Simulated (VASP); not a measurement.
```
CELL_PARAMETERS angstrom
      1.58281    -4.43084     0.00000
      1.58281     4.43084     0.00000
      0.00000     0.00000     3.20153
ATOMIC_POSITIONS crystal
  P  0.12346 0.87654 0.00004
  P  0.37654 0.62346 0.50004
  P  0.62346 0.37654 0.49996
  P  0.87654 0.12346 0.99996
```

The numbers are results of PBEsol GGA, VASP's PBE PAW potentials (set 64) (plane waves; VASP), not measurements. Settings: 500 eV cut-off, 10×10×10 Γ-centred mesh, first-order Methfessel-Paxton smearing of 0.10 eV, potentials P.

The ions, cell shape and volume at an external pressure of 45.0 GPa are relaxed. What does this cell relax into?

```
CELL_PARAMETERS angstrom
      1.58484    -4.44198     0.00000
      1.58484     4.44198     0.00000
      0.00000     0.00000     3.19568
ATOMIC_POSITIONS crystal
  P  0.12319 0.87681 0.00002
  P  0.37681 0.62319 0.50002
  P  0.62319 0.37681 0.49998
  P  0.87681 0.12319 0.99998
```
Space group Fmmm (69), at a tolerance of 0.03 Å.

How do energy and volume change from the first to the last step?

The energy (σ→0) changes by -6.4 meV/atom and the volume by +0.2 %, in 4 ionic steps.

The cell comes from compressing black phosphorus (space group 64), but at 45 GPa it no longer has that structure: it has collapsed into a denser metallic one of higher symmetry. It is hypothetical, as real phosphorus is simple cubic at this pressure. Symmetry was kept, so distortions that lower it aren't found.
